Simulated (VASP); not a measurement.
A convergence study with VASP on CuI (space group P6_3mc): one setting is varied, all else stays as given below, so the limit is that of these other settings.

```
CuI
1.0
    4.24370     0.00000     0.00000
   -2.12185     3.67515     0.00000
    0.00000     0.00000     6.98836
Cu I
2 2
Direct
  0.66667   0.33333   0.87268
  0.33333   0.66667   0.37268
  0.66667   0.33333   0.50232
  0.33333   0.66667   0.00232
```

Calculation: PBE GGA, VASP's PBE PAW potentials (set 64) (plane waves; VASP). The tightest run used: 550 eV cut-off, 15×15×9 Γ-centred mesh, tetrahedra with Blöchl corrections, potentials Cu I.

```
setting     E (eV/atom)  pressure (GPa)  irreducible k-points
----------  -----------  --------------  --------------------
3×3×2 mesh      -2.7336            1.86                     6
4×4×2 mesh      -2.7664            1.46                     8
5×5×3 mesh      -2.7725            1.37                    10
```

### Question
These are the cheaper rows. Estimate the results at 15×15×9 mesh, and how far the last row shown lies from them.

### Answer

| quantity | tightest run | last row shown is off by |
|---|---|---|
| E (eV/atom) | -2.7750 | 0.0026 |
| pressure (GPa) | 1.31 | 0.05 |

The structure comes from a computed database's CuI entry (P6_3mc); how it stands against other phases isn't given here. The cell was not relaxed at this level.
